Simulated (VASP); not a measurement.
A 78-atom supercell of Al$_{2}$O$_{3}$ (corundum) holds Al vacancy with a neighbouring O vacancy in charge state +1. It is relaxed twice in a fixed cell: without spin polarisation (0 μB, each level shared equally by both spins, with smeared occupations at the Fermi level), and with spin polarisation and the total moment held at 2 μB. An open-shell singlet, with opposite spins on different sites, was not tried and could lie lower than the unpolarised state. Level of theory: PBE GGA, VASP's PBE PAW potentials (set 64) (plane waves; VASP). Numerical set-up: PREC = Normal, LREAL = Auto, ISYM = 0, NELECT = 374.0, EDIFF = 1E-5, 400 eV cut-off, 1×1×1 Γ-centred mesh, Gaussian smearing of 0.050 eV, potentials Al O.

The cell is charged, with a uniform compensating background. The supercell is sampled at Γ alone, which is coarse: total energies, pressure and levels can be off, energies of defects by several tenths of an eV.

Q: Which of these two states lies lower, and by how much?

A: The state with 2 μB lies lower, by 0.24 eV.

The cell is a supercell with a defect, built from Al2O3 (corundum).
